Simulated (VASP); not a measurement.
# Si2Sb2Te (P-3m1) in VASP: further runs

The runs below take Si2Sb2Te through relaxation of cell and atoms, with PBE.

Program: VASP 6.6.1. These are calculated values, not measurements. Logs are shortened: lines on timing, memory, paths and dates and some standing lists are left out, and cuts for length are marked.

### Step 1. The structure

Symmetry: P-3m1, No. 164, trigonal system. The conventional cell has a = 4.106 Å, b = 4.106 Å, c = 7.138 Å, α = 90.00°, β = 90.00°, γ = 120.00°. Around Si (site symmetry 3m) lie 4 Sb at 2.48 to 2.69 Å. Around Sb (site symmetry 3m) lie 4 Si at 2.48 to 2.69 Å. Around Te (site symmetry -3m) lie 6 Sb at 3.02 Å.

The cell was built by a generator and needn't be a form met in nature.

### Step 2. Relaxation of cell and atoms, PBE

Contents of INCAR:

```
PREC = Normal ; ENCUT = 520
EDIFF = 1E-4 ; ISMEAR = 0
SIGMA = 0.15 ; LREAL = F
LASPH = T ; NELM = 60
ALGO = Fast ; ISIF = 3
LWAVE = F ; LCHARG = F
GGA = PE ; IBRION = 2
NSW = 24 ; EDIFFG = -0.08
KPAR = 2
```

Contents of KPOINTS:

```
Automatic mesh
0
Gamma
  4 4 2
```

Contents of POSCAR:

```
Si2Sb2Te
1.0
    4.1064938800      0.0000000000      0.0000000000
   -2.0532469400      3.5563280200      0.0000000000
    0.0000000000      0.0000000000      7.1379219600
Si Sb Te
2 2 1
Direct
    0.6666666700      0.3333333300      0.1379595800
    0.3333333300      0.6666666700      0.8620404200
    0.6666666700      0.3333333300      0.7615602600
    0.3333333300      0.6666666700      0.2384397400
    0.0000000000      0.0000000000      0.5000000000
```

Potentials or basis: VASP PAW PBE potentials, release 64 (Si, Sb, Te).

The run is started by

```
$ cat potpaw_PBE.64/Si/POTCAR potpaw_PBE.64/Sb/POTCAR potpaw_PBE.64/Te/POTCAR > POTCAR
$ mpirun -np 2 vasp_std > vasp.out
```

OUTCAR:

```text
PREC = Normal
   ENCUT = 520
   EDIFF = 1E-4
   ISMEAR = 0
   LREAL = F
   LASPH = T
   NELM = 60
   ISIF = 3
   GGA = PE
   IBRION = 2
   NSW = 24
   EDIFFG = -0.08

 ion  position               nearest neighbor table
   1  0.667  0.333  0.138-   4 2.48   4 2.48   4 2.48   3 2.69   2 3.08   2 3.08   2 3.08
   2  0.333  0.667  0.862-   3 2.48   3 2.48   3 2.48   4 2.69   1 3.08   1 3.08   1 3.08
   3  0.667  0.333  0.762-   2 2.48   2 2.48   2 2.48   1 2.69   5 3.02   5 3.02   5 3.02
   4  0.333  0.667  0.238-   1 2.48   1 2.48   1 2.48   2 2.69   5 3.02   5 3.02   5 3.02
   5  0.000  0.000  0.500-   3 3.02   4 3.02   4 3.02   3 3.02   3 3.02   4 3.02

  LATTYP: Found a hexagonal cell.
 ALAT       =     4.1064938800
 C/A-ratio  =     1.7382034817

  Lattice vectors:

 A1 = (   4.1064938800,   0.0000000000,   0.0000000000)
 A2 = (  -2.0532469400,   3.5563280200,   0.0000000000)
 A3 = (   0.0000000000,   0.0000000000,   7.1379219600)

Analysis of symmetry for initial positions (statically):
=====================================================================
 Subroutine PRICEL returns:
 Original cell was already a primitive cell.

 Routine SETGRP: Setting up the symmetry group for a
 hexagonal supercell.

 Subroutine GETGRP returns: Found 12 space group operations
 (whereof 12 operations were pure point group operations)
 out of a pool of 24 trial point group operations.

The static configuration has the point symmetry D_3d.

Analysis of symmetry for dynamics (positions and initial velocities):
=====================================================================
 Subroutine PRICEL returns:
 Original cell was already a primitive cell.

 Routine SETGRP: Setting up the symmetry group for a
 hexagonal supercell.

 Subroutine GETGRP returns: Found 12 space group operations
 (whereof 12 operations were pure point group operations)
 out of a pool of 24 trial point group operations.

The dynamic configuration has the point symmetry D_3d.

 Subroutine INISYM returns: Found 12 space group operations
 (whereof 12 operations are pure point group operations),
 and found     1 'primitive' translations

----------------------------------------------------------------------------------------

                                     Primitive cell

  volume of cell :     104.2425

  direct lattice vectors                    reciprocal lattice vectors
     4.106493880  0.000000000  0.000000000     0.243516739  0.140594455  0.000000000
    -2.053246940  3.556328020  0.000000000     0.000000000  0.281188910  0.000000000
     0.000000000  0.000000000  7.137921960     0.000000000  0.000000000  0.140096796

  length of vectors
     4.106493880  4.106493880  7.137921960     0.281188910  0.281188910  0.140096796

  position of ions in fractional coordinates (direct lattice)
     0.666666670  0.333333330  0.137959580
     0.333333330  0.666666670  0.862040420
     0.666666670  0.333333330  0.761560260
     0.333333330  0.666666670  0.238439740
     0.000000000  0.000000000  0.500000000

  ion indices of the primitive-cell ions
   primitive index   ion index
                 1           1
                 2           2
                 3           3
                 4           4
                 5           5

----------------------------------------------------------------------------------------

 KPOINTS: Automatic mesh

Automatic generation of k-mesh.
 Grid dimensions read from file:
 generate k-points for:    4    4    2

 Generating k-lattice:

  Cartesian coordinates                     Fractional coordinates (reciprocal lattice)
     0.060879185  0.035148614  0.000000000     0.250000000  0.000000000  0.000000000
     0.000000000  0.070297228  0.000000000     0.000000000  0.250000000  0.000000000
     0.000000000  0.000000000  0.070048398     0.000000000  0.000000000  0.500000000

  Length of vectors
     0.070297228  0.070297228  0.070048398

  Shift w.r.t. Gamma in fractional coordinates (k-lattice)
     0.000000000  0.000000000  0.000000000

 Subroutine IBZKPT returns following result:
 ===========================================

 Found      8 irreducible k-points:

 Following reciprocal coordinates:
            Coordinates               Weight
  0.000000  0.000000  0.000000      1.000000
  0.250000  0.000000  0.000000      6.000000
  0.500000  0.000000  0.000000      3.000000
  0.250000  0.250000  0.000000      6.000000
  0.000000  0.000000  0.500000      1.000000
  0.250000  0.000000  0.500000      6.000000
  0.500000  0.000000  0.500000      3.000000
  0.250000  0.250000  0.500000      6.000000
   k-points           NKPTS =      8   k-points in BZ     NKDIM =      8   number of bands    NBANDS=     16
   number of dos      NEDOS =    301   number of ions     NIONS =      5
   total plane-waves  NPLWV =  23040
   dimension x,y,z NGX =    24 NGY =   24 NGZ =   40
   dimension x,y,z NGXF=    48 NGYF=   48 NGZF=   80
   ions per type =               2   2   1
   NGX,Y,Z   is equivalent  to a cutoff of   9.72,  9.72,  9.32 a.u.
   NGXF,Y,Z  is equivalent  to a cutoff of  19.43, 19.43, 18.63 a.u.
 SYSTEM =  unknown system
   PREC   = normal    normal or accurate (medium, high low for compatibility)
   ISTART =      0    job   : 0-new  1-cont  2-samecut
   ICHARG =      2    charge: 1-file 2-atom 10-const
   ISPIN  =      1    spin polarized calculation?
   LNONCOLLINEAR =      F non collinear calculations
   LSORBIT =      F    spin-orbit coupling
   LASPH  =      T    aspherical Exc in radial PAW
   ENCUT  =  520.0 eV  38.22 Ry    6.18 a.u.   7.64  7.64 13.27*2*pi/ulx,y,z
   NELM   =     60;   NELMIN=  2; NELMDL= -5     # of ELM steps
   EDIFF  = 0.1E-03   stopping-criterion for ELM
   LREAL  =      F    real-space projection
   EDIFFG = -.8E-01   stopping-criterion for IOM
   NSW    =     24    number of steps for IOM
   IBRION =      2    ionic relax: 0-MD 1-quasi-New 2-CG
   NFREE  =      1    steps in history (QN), initial steepest desc. (CG)
   ISIF   =      3    stress and relaxation
   ISYM   =      2    0-nonsym 1-usesym 2-fastsym
   POTIM  = 0.5000    time-step for ionic-motion
   TEBEG  =    0.0;   TEEND  =   0.0 temperature during run
   PSTRESS=    0.0 pullay stress
   NELECT =      24.0000    total number of electrons
   NUPDOWN=      -1.0000    fix difference up-down
   EMIN   =  10.00;   EMAX   =-10.00  energy-range for DOS
   EFERMI =   0.00;   METHOD = LEGACY
   ISMEAR =     0;   SIGMA  =   0.15  broadening in eV -4-tet -1-fermi 0-gaus
   EFERMI_NEDOS =   21; number of points for ismear=-14 and -15
   IALGO  =     68    algorithm
   IMIX   =      4    mixing-type and parameters
     AMIX     =   0.40;   BMIX     =  1.00
     AMIX_MAG =   1.60;   BMIX_MAG =  1.00
  volume/ion in A,a.u.               =      20.85       140.69
  Fermi-wavevector in a.u.,A,eV,Ry     =   1.003376  1.896105 13.697844  1.006763
  Thomas-Fermi vector in A             =   2.135924
   LORBIT       =      0    0 simple, 1 ext, 2 COOP (PROOUT), +10 PAW based schemes
   GGA     = PE    functional components
   LHFCALC =     F    Hartree Fock is set to
   AEXX    =    0.0000 exact exchange contribution
   IVDW    =     0    specifies the selected vdW correction
   LEPSILON=     F    determine dielectric tensor
   LRPA    =     F    only Hartree local field effects (RPA)
 conjugate gradient relaxation of ions
 non-spin polarized calculation
 RMM-DIIS sequential band-by-band and
 Gauss-broadening in eV      SIGMA  =   0.15
  energy-cutoff  :      520.00
  volume of cell :      104.24
 maximum number of plane-waves:      2834
   NGX = 15   NGY = 15   NGZ = 27

--------------------------------------- Ionic step        1  -------------------------------------------

 number of electron      23.9999996 magnetization

 Free energy of the ion-electron system (eV)
  ---------------------------------------------------
  ext. energy  EPLUGINS =         0.00000000
  ---------------------------------------------------
  free energy    TOTEN  =       -17.95085890 eV

  energy without entropy =      -17.93356013  energy(sigma->0) =      -17.94220951

 E-fermi :   9.9821     XC(G=0): -10.5580

 val. band max:        9.7826066151   @ k =   0.2500   0.0000   0.0000
 cond. band min:      10.0942710922   @ k =   0.5000   0.0000   0.0000
 fundamental gap:      0.3116644771
 Fermi energy:         9.9820892264

 k-point     1 :       0.0000    0.0000    0.0000
  band No.  band energies     occupation
      1      -4.9619      2.00000
      2      -2.5617      2.00000
      3      -1.7612      2.00000
      4       5.6500      2.00000
      5       6.2715      2.00000
      6       6.2715      2.00000
[... 8 lines left out ...]
     15      11.5791      0.00000
     16      11.5909      0.00000
[... 167 lines left out ...]
  energy  without entropy=      -17.9335601281  energy(sigma->0) =      -17.94220951

--------------------------------------- Ionic step        2  -------------------------------------------

 number of electron      24.0000010 magnetization

 E-fermi :   4.2621     XC(G=0):  -8.6017

 val. band max:        4.1793495298   @ k =   0.2500   0.0000   0.0000
 cond. band min:       4.2708266642   @ k =   0.5000   0.0000   0.5000
 fundamental gap:      0.0914771344
 Fermi energy:         4.2621044056

 k-point     1 :       0.0000    0.0000    0.0000
  band No.  band energies     occupation
      1      -7.0250      2.00000
      2      -5.4564      2.00000
      3      -5.3198      2.00000
      4      -0.7600      2.00000
      5      -0.3310      2.00000
      6       2.2440      2.00000
[... 8 lines left out ...]
     15       6.1315      0.00000
     16       6.2108      0.00000
[... 202 lines left out ...]
  FREE ENERGIE OF THE ION-ELECTRON SYSTEM (eV)
  ---------------------------------------------------
  free  energy   TOTEN  =       -20.1898233158 eV

  energy  without entropy=      -20.1402454128  energy(sigma->0) =      -20.16503436

[... ionic steps 4 to 15 ...]

--------------------------------------- Ionic step       16  -------------------------------------------

 number of electron      23.9999987 magnetization

------------------------ aborting loop because EDIFF is reached ----------------------------------------

  FORCE on cell =-STRESS in cart. coord.  units (eV):
  Direction    XX          YY          ZZ          XY          YZ          ZX
  --------------------------------------------------------------------------------------
  -------------------------------------------------------------------------------------
  Total       -0.6950542     -0.6950542     -2.9678226      0.0000000     -0.0000000     -0.0000000
  in kB       -8.5940990     -8.5940990    -36.6960758      0.0000000     -0.0000000     -0.0000000
  external PRESSURE =     -17.9614246 kB  Pullay stress =       0.0000000 kB
[... 63 lines left out ...]
  energy  without entropy=      -20.7947437599  energy(sigma->0) =      -20.80293358

--------------------------------------- Ionic step       18  -------------------------------------------

 number of electron      23.9999999 magnetization

 Free energy of the ion-electron system (eV)
  ---------------------------------------------------
  ext. energy  EPLUGINS =         0.00000000
  ---------------------------------------------------
  free energy    TOTEN  =       -20.82398075 eV

  energy without entropy =      -20.80695170  energy(sigma->0) =      -20.81546622

 E-fermi :   7.3935     XC(G=0):  -9.7910

 val. band max:        7.3929854882   @ k =   0.5000   0.0000   0.0000
 cond. band min:       7.3950159254   @ k =   0.5000   0.0000   0.5000
 fundamental gap:      0.0020304372
 Fermi energy:         7.3934875289

 k-point     1 :       0.0000    0.0000    0.0000
  band No.  band energies     occupation
      1      -5.8462      2.00000
      2      -4.1213      2.00000
      3      -3.6170      2.00000
      4       0.4802      2.00000
      5       2.1143      2.00000
      6       5.8546      2.00000
[... 8 lines left out ...]
     15       8.9494      0.00000
     16       8.9494      0.00000
[... 163 lines left out ...]
  FREE ENERGIE OF THE ION-ELECTRON SYSTEM (eV)
  ---------------------------------------------------
  free  energy   TOTEN  =       -20.8239807487 eV

  energy  without entropy=      -20.8069516973  energy(sigma->0) =      -20.81546622

 reached required accuracy - stopping structural energy minimisation
```

Wall time 34 s (2 MPI ranks of Intel Xeon 6975P-C (Granite Rapids), shared host); peak memory 0.17 GiB.

Results:

| Quantity | Value |
| --- | --- |
| Free energy | -20.8240 eV |
| Relaxed volume | 25.22 Å³/atom |
| Relaxed cell | a = 3.998 Å, b = 3.998 Å, c = 9.111 Å, α = 90.00°, β = 90.00°, γ = 120.00° |
| Space group after relaxing (to 0.05 Å) | P-3m1 (No. 164) |
| Energy gained by relaxing | 574.6 meV/atom |
| Ionic steps | 18 |
| Pressure after relaxing | 0.0 GPa |
| Largest force after relaxing | 0.078 eV/Å |
| Band gap on the k mesh | none (metal or under the smearing width) |

Forces in eV/Å, atoms in the order of the input:
```
Si   0.000  0.000  0.078
Si   0.000  0.000 -0.078
Sb   0.000  0.000 -0.025
Sb   0.000  0.000  0.025
Te   0.000  0.000  0.000
```

Step by step:
| step | energy change (eV) | largest force (eV/Å) | pressure (GPa) | volume (Å³) |
| --- | --- | --- | --- | --- |
| 1 | 0.0000 | 1.2149 | 26.60 | 104.24 |
| 2 | -1.5746 | 0.5331 | -6.53 | 165.67 |
| 3 | -2.2390 | 0.8177 | -0.18 | 137.72 |
| 4 | -2.2385 | 0.8081 | -0.46 | 138.46 |
| 5 | -2.3071 | 0.7344 | -0.59 | 138.24 |
| 6 | -2.4923 | 0.5453 | -0.72 | 137.54 |
| 7 | -2.6734 | 0.4511 | -0.75 | 135.85 |
| 8 | -2.6855 | 0.5852 | -0.67 | 135.41 |
| 9 | -2.7809 | 0.3596 | -0.24 | 131.24 |
| 10 | -2.7930 | 0.3338 | 0.02 | 129.71 |
| 11 | -2.8179 | 0.4154 | 0.55 | 126.62 |
| 12 | -2.7878 | 0.2850 | 2.86 | 120.27 |
| 13 | -2.8373 | 0.3923 | 1.02 | 124.68 |
| 14 | -2.8327 | 0.3158 | 1.73 | 122.50 |
| 15 | -2.8397 | 0.3577 | 1.35 | 123.72 |
| 16 | -2.8288 | 0.1164 | -1.80 | 129.58 |
| 17 | -2.8603 | 0.2201 | -0.23 | 126.27 |
| 18 | -2.8731 | 0.0782 | 0.01 | 126.11 |

Final structure:
```
Si Sb Te
1.0
     3.99782    0.00000    0.00000
    -1.99891    3.46221    0.00000
     0.00000    0.00000    9.11123
Si Sb Te
2 2 1
Direct
  0.66667 0.33333 0.06587
  0.33333 0.66667 0.93413
  0.66667 0.33333 0.73410
  0.33333 0.66667 0.26590
  0.00000 0.00000 0.50000
```

Levels at points of the mesh, in eV from the Fermi level:
| k point | band 8 | band 9 | band 10 | band 11 | band 12 | band 13 | band 14 | band 15 | band 16 |
| --- | --- | --- | --- | --- | --- | --- | --- | --- | --- |
| (0.00, 0.00, 0.00) | -1.18 | -1.12 | -1.12 | 0.39 | 1.09 | 1.09 | 1.42 | 1.56 | 1.56 |
| (0.50, 0.00, 0.00) | -3.33 | -3.05 | -1.88 | -1.86 | -1.51 | -1.03 | 0.00 | 1.95 | 2.66 |
| (0.00, 0.00, 0.50) | -1.65 | -0.80 | -0.80 | -0.47 | 0.32 | 0.32 | 1.24 | 2.10 | 2.10 |
| (0.50, 0.00, 0.50) | -4.26 | -3.01 | -2.72 | -1.12 | 0.00 | 0.36 | 0.59 | 0.87 | 1.68 |

Caveat: the k mesh is coarse (spacing up to 0.44 Å⁻¹), so the values aren't converged; the volume moved by over 15 % at a fixed basis, so the end points are rough; the relaxation stopped at a loose force limit of 0.08 eV/Å, so its end isn't a converged minimum. The run has no spin-orbit coupling, so splittings on Sb, Te are missing.

### Step 3. Relaxation of cell and atoms, PBE

Contents of INCAR:

```
PREC = Normal ; ENCUT = 520
EDIFF = 1E-4 ; ISMEAR = 0
SIGMA = 0.15 ; LREAL = Auto
LASPH = T ; NELM = 60
ALGO = Fast ; ISIF = 3
LWAVE = F ; LCHARG = F
GGA = PE ; IBRION = 2
NSW = 24 ; EDIFFG = -0.08
```

Contents of KPOINTS:

```
Automatic mesh
0
Gamma
  2 2 2
```

Contents of POSCAR:

```
Si2Sb2Te
1.0
    6.4609461000      0.0000000000      0.0000000000
    0.0000000000      6.4609461000      0.0000000000
    0.0000000000      0.0000000000      7.3221270300
Si Sb Te
4 4 2
Direct
    0.5000000000      0.5000000000      0.0000000000
    0.5000000000      0.5000000000      0.5000000000
    0.0000000000      0.5000000000      0.0000000000
    0.5000000000      0.0000000000      0.5000000000
    0.2164958000      0.0000000000      0.0000000000
    0.7835042000      0.0000000000      0.0000000000
    0.0000000000      0.7835042000      0.5000000000
    0.0000000000      0.2164958000      0.5000000000
    0.0000000000      0.0000000000      0.7500000000
    0.0000000000      0.0000000000      0.2500000000
```

Potentials or basis: VASP PAW PBE potentials, release 64 (Si, Sb, Te).

The run is started by

```
$ cat potpaw_PBE.64/Si/POTCAR potpaw_PBE.64/Sb/POTCAR potpaw_PBE.64/Te/POTCAR > POTCAR
$ mpirun -np 2 vasp_std > vasp.out
```

It took 1.8 min on 2 MPI ranks of Intel Xeon 6975P-C (Granite Rapids), shared host; peak memory 0.2 GiB.

Results (log left out):

```
Free energy                            : -33.1815 eV
Relaxed volume                         : 34.98 Å³/atom
Relaxed cell                           : a = 5.786 Å, b = 5.786 Å, c = 10.450 Å, α = 90.00°, β = 90.00°, γ = 90.00°
Space group after relaxing (to 0.05 Å) : P4_2/mmc (No. 131)
Energy gained by relaxing              : 1930.2 meV/atom
Ionic steps                            : 16
Pressure after relaxing                : 0.2 GPa
Largest force after relaxing           : 0.040 eV/Å
Band gap on the k mesh                 : none (metal or under the smearing width)
```

Forces in eV/Å, atoms in the order of the input:
```
Si   0.000  0.000  0.000
Si   0.000  0.000  0.000
Si   0.000  0.000  0.000
Si   0.000  0.000  0.000
Sb  -0.040  0.000  0.000
Sb   0.040  0.000  0.000
Sb   0.000  0.040  0.000
Sb   0.000 -0.040  0.000
Te   0.000  0.000  0.000
Te   0.000  0.000  0.000
```

Stress tensor (GPa, compression positive):
```
0.26 0.00 0.00
0.00 0.26 0.00
0.00 0.00 0.08
```

The path:
```tsv
step	energy change (eV)	largest force (eV/Å)	pressure (GPa)	volume (Å³)
1	0.0000	15.3571	29.11	305.65
2	-9.7622	3.5400	-2.31	602.74
3	-16.7724	0.4049	-3.28	422.31
4	-16.7878	0.4886	-3.09	419.79
5	-16.8024	0.6327	-2.88	415.00
6	-14.6787	4.0888	3.95	358.20
7	-16.8140	0.6803	-2.78	412.64
8	-17.8754	0.2297	-1.44	379.05
9	-18.3111	0.5493	0.45	351.52
10	-18.3227	0.8529	1.20	344.10
11	-18.3257	0.7556	1.00	346.29
12	-18.6747	0.8860	0.87	349.08
13	-19.2111	0.7621	-0.28	353.76
14	-19.2694	0.2629	0.17	350.13
15	-19.2853	0.0086	-0.09	351.33
16	-19.3024	0.0405	0.20	349.80
```

Final structure:
```
Si Sb Te
1.0
     5.78562    0.00000    0.00000
     0.00000    5.78562    0.00000
     0.00000    0.00000   10.45011
Si Sb Te
4 4 2
Direct
  0.50000 0.50000 0.00000
  0.50000 0.50000 0.50000
  0.00000 0.50000 0.00000
  0.50000 0.00000 0.50000
  0.25526 0.00000 0.00000
  0.74474 0.00000 0.00000
  0.00000 0.74474 0.50000
  0.00000 0.25526 0.50000
  0.00000 0.00000 0.75000
  0.00000 0.00000 0.25000
```

Levels at points of the mesh, in eV from the Fermi level:
| k point | band 20 | band 21 | band 22 | band 23 | band 24 | band 25 | band 26 | band 27 | band 28 | band 29 |
| --- | --- | --- | --- | --- | --- | --- | --- | --- | --- | --- |
| (0.00, 0.00, 0.00) | -1.91 | -1.03 | -1.03 | -0.40 | -0.34 | -0.23 | 0.46 | 0.50 | 0.50 | 0.58 |
| (0.50, 0.00, 0.00) | -0.88 | -0.70 | -0.62 | -0.56 | -0.09 | -0.03 | 0.09 | 0.74 | 1.02 | 1.46 |
| (0.50, 0.50, 0.00) | -0.10 | -0.10 | 0.00 | 0.09 | 0.18 | 0.27 | 0.43 | 0.43 | 1.15 | 1.15 |
| (0.00, 0.00, 0.50) | -2.30 | -1.35 | -1.35 | -0.66 | -0.66 | -0.29 | -0.29 | 0.13 | 0.13 | 0.80 |
| (0.50, 0.00, 0.50) | -1.40 | -0.89 | -0.84 | -0.40 | -0.01 | 0.22 | 0.24 | 0.25 | 1.22 | 1.72 |
| (0.50, 0.50, 0.50) | -0.21 | -0.11 | -0.11 | -0.02 | -0.02 | 0.14 | 0.14 | 0.78 | 0.78 | 1.03 |

Caveat: the k mesh is coarse (spacing up to 0.49 Å⁻¹), so the values aren't converged; the relaxation stopped at a loose force limit of 0.08 eV/Å, so its end isn't a converged minimum. Spin-orbit coupling is left out, which matters for the levels of Sb, Te.
